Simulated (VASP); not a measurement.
All values below come from LDA (Ceperley-Alder, Perdew-Zunger), VASP's LDA PAW potentials (set 64) (plane waves; VASP).

Gaps are without spin-orbit coupling.

volume per atom: 10.25 Å³/atom
band gap (over mesh and band path): 4.39 eV
smallest direct gap (over mesh and band path): 4.39 eV

Task: Which relaxed crystal gives these values?
A) Li2S, Fm-3m (225)
B) AlN, P6_3mc (186)
C) CaCd2P2, P-3m1 (164)
D) BaO2, Cmmm (65)

Result: B, AlN, P6_3mc (186)
